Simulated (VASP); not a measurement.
These are optB88-vdW, VASP's PBE PAW potentials (set 64) (plane waves; VASP 6.6.1) values and carry that method's errors.

A VASP calculation is set up with these files.

### INCAR
```
! general
SYSTEM   = KI
PREC     = Accurate
ENCUT    = 520
LREAL    = F   ! projection in real space or not
LASPH    = T   ! aspherical one-centre terms

! electronic loop
EDIFF    = 1E-7
NELM     = 100   ! most electronic steps
ALGO     = Normal   ! blocked Davidson
LMAXMIX  = 4

! smearing
ISMEAR   = 0
SIGMA    = 0.05   ! width (eV)

! functional
GGA      = BO
LUSE_VDW = T
AGGAC    = 0.0
PARAM1   = 0.1833333333
PARAM2   = 0.22

! ions
ISIF     = 2   ! forces and stress, cell fixed

! output
LWAVE    = F
LCHARG   = F
```

File POSCAR:
```
KI
1
    0.0000000000     3.5817802539     3.5817802539
    3.5817802539     0.0000000000     3.5817802539
    3.5817802539     3.5817802539     0.0000000000
K I
1 1
Direct
  0.0000000000   0.0000000000   0.0000000000
  0.5000000000   0.5000000000   0.5000000000
```

### KPOINTS
```
kpoints
0
Gamma
7 7 7
0 0 0
```

POTCAR, in this order: K_sv I (PBE.64 set). Program: vasp_std.

Unless said otherwise, spin-orbit coupling is left out, though it shifts the bands of the heavy elements here.

Task: Predict the energy per atom (σ→0), band gap (on the k-mesh).

Result: 
```
Item                               Value
------------------------  --------------
energy per atom (σ→0)     -0.766 eV/atom
band gap (on the k-mesh)         3.77 eV
```

**OSZICAR**
```
...
DAV:   7    -0.152871651864E+01    0.13293E-01   -0.13572E-01   608   0.199E+00    0.778E-01
DAV:   8    -0.153174648021E+01   -0.30300E-02   -0.13548E-02   620   0.836E-01    0.768E-02
DAV:   9    -0.153205264017E+01   -0.30616E-03   -0.96097E-04   612   0.213E-01    0.845E-02
DAV:  10    -0.153213214893E+01   -0.79509E-04   -0.10620E-04   652   0.798E-02    0.191E-02
DAV:  11    -0.153213273844E+01   -0.58951E-06   -0.29786E-05   588   0.343E-02    0.949E-03
DAV:  12    -0.153213252477E+01    0.21367E-06   -0.21165E-06   640   0.132E-02    0.735E-03
DAV:  13    -0.153213242599E+01    0.98781E-07   -0.11390E-07   536   0.268E-03
   1 F= -.15321324E+01 E0= -.15321324E+01  d E =-.400686E-15
```

The compound is KI in the rock salt structure. This cell is one point of a volume scan, at 1.06 of the reference volume.
